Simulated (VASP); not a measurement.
These are LDA (Ceperley-Alder, Perdew-Zunger), VASP's LDA PAW potentials (set 64) (plane waves; VASP) values and carry that method's errors.

The input files of a VASP run:

### INCAR
```
SYSTEM = Mo
PREC = Accurate; ENCUT = 400; LREAL = F
LASPH = T
EDIFF = 1E-8; NELM = 100; ALGO = Normal
LMAXMIX = 4
ISMEAR = 1; SIGMA = 0.1
IBRION = 1; NSW = 30; ISIF = 2
EDIFFG = -0.001
LWAVE = F; LCHARG = F
```

**POSCAR**
```
Mo
1.0
 -1.5467408375   1.5467408375   1.5467408375
  1.5467408375  -1.5467408375   1.5467408375
  1.5467408375   1.5467408375  -1.5467408375
Mo
1
Direct
  0.0000000000   0.0000000000   0.0000000000
```

File KPOINTS:
```
kpoints
0
Gamma
 15 15 15
0 0 0
```

POTCAR, in this order: Mo_sv (LDA.64 set). Program: vasp_std.

Output of the run:

**OUTCAR**
```
 ion  position               nearest neighbor table
   1  0.000  0.000  0.000-
  LATTYP: Found a body centered cubic cell.
 ALAT       =     3.0934816750
 Subroutine PRICEL returns:
 Original cell was already a primitive cell.
 Subroutine GETGRP returns: Found 48 space group operations
The static configuration has the point symmetry O_h .
The dynamic configuration has the point symmetry O_h .
 Subroutine INISYM returns: Found 48 space group operations
 Subroutine IBZKPT returns following result:
 Found    120 irreducible k-points:

 Following reciprocal coordinates:
            Coordinates               Weight
  0.000000  0.000000  0.000000      1.000000
  0.066667  0.000000  0.000000     12.000000
  0.133333  0.000000  0.000000     12.000000
  0.200000  0.000000  0.000000     12.000000
  0.266667  0.000000  0.000000     12.000000
  0.333333  0.000000  0.000000     12.000000
  0.400000  0.000000  0.000000     12.000000
  0.466667  0.000000  0.000000     12.000000
  0.066667  0.066667  0.000000     24.000000
  0.133333  0.066667 -0.000000     48.000000
  0.200000  0.066667  0.000000     48.000000
  0.266667  0.066667  0.000000     48.000000
  0.333333  0.066667  0.000000     48.000000
  0.400000  0.066667  0.000000     48.000000
  0.466667  0.066667 -0.000000     24.000000
  0.133333  0.133333  0.000000     24.000000
  0.200000  0.133333  0.000000     48.000000
  0.266667  0.133333 -0.000000     48.000000
  0.333333  0.133333  0.000000     48.000000
  0.400000  0.133333  0.000000     48.000000
  0.200000  0.200000  0.000000     24.000000
  0.266667  0.200000 -0.000000     48.000000
  0.333333  0.200000  0.000000     48.000000
  0.400000  0.200000 -0.000000     24.000000
  0.266667  0.266667  0.000000     24.000000
...
```

File OSZICAR:
```
       N       E                     dE             d eps       ncg     rms          rms(c)
DAV:   1     0.781717306863E+02    0.78172E+02   -0.71516E+03  2664   0.109E+03
DAV:   2    -0.117452779693E+02   -0.89917E+02   -0.87035E+02  2817   0.319E+02
DAV:   3    -0.128126892511E+02   -0.10674E+01   -0.10599E+01  3062   0.358E+01
DAV:   4    -0.128152753397E+02   -0.25861E-02   -0.25860E-02  2877   0.209E+00
DAV:   5    -0.128152885955E+02   -0.13256E-04   -0.13256E-04  3044   0.143E-01    0.176E+01
DAV:   6    -0.122213340399E+02    0.59395E+00   -0.98326E-01  2805   0.125E+01    0.491E+00
DAV:   7    -0.121243806274E+02    0.96953E-01   -0.21354E-01  3059   0.533E+00    0.911E-01
DAV:   8    -0.121176598306E+02    0.67208E-02   -0.50634E-03  2730   0.102E+00    0.197E-01
DAV:   9    -0.121175685371E+02    0.91294E-04   -0.17127E-04  3337   0.172E-01    0.768E-02
DAV:  10    -0.121175778019E+02   -0.92649E-05   -0.10522E-05  2856   0.420E-02    0.409E-03
DAV:  11    -0.121175777854E+02    0.16491E-07   -0.14260E-07  3098   0.401E-03    0.954E-04
DAV:  12    -0.121175777839E+02    0.15482E-08   -0.23628E-09  1764   0.577E-04
   1 F= -.12117578E+02 E0= -.12117366E+02  d E =-.121176E+02
```

OUTCAR:
```
------------------------ aborting loop because EDIFF is reached ----------------------------------------
  FORCE on cell =-STRESS in cart. coord.  units (eV):
  Direction    XX          YY          ZZ          XY          YZ          ZX
  --------------------------------------------------------------------------------------
  Total        0.5676582      0.5676582      0.5676582     -0.0000000     -0.0000000      0.0000000
  in kB       61.4447651     61.4447651     61.4447651     -0.0000000     -0.0000000      0.0000000
  external PRESSURE =      61.4447651 kB  Pullay stress =       0.0000000 kB
  volume of cell :       14.80
      direct lattice vectors                 reciprocal lattice vectors
    -1.546740838  1.546740838  1.546740838     0.000000000  0.323260360  0.323260360
     1.546740838 -1.546740838  1.546740838     0.323260360  0.000000000  0.323260360
     1.546740838  1.546740838 -1.546740838     0.323260360  0.323260360  0.000000000
 POSITION                                       TOTAL-FORCE (eV/Angst)
 -----------------------------------------------------------------------------------
      0.00000      0.00000      0.00000        -0.000000      0.000000      0.000000
 -----------------------------------------------------------------------------------
    total drift:                                0.000000     -0.000000      0.000000
  FREE ENERGIE OF THE ION-ELECTRON SYSTEM (eV)
  ---------------------------------------------------
  free  energy   TOTEN  =       -12.1175777839 eV

  energy  without entropy=      -12.1169426117  energy(sigma->0) =      -12.11736606

 reached required accuracy - stopping structural energy minimisation
```
(Selected blocks of OUTCAR.)

The compound is Mo in the bcc structure. This cell is one point of a volume scan, at 0.98 of the reference volume. The start is the result of an earlier pass.
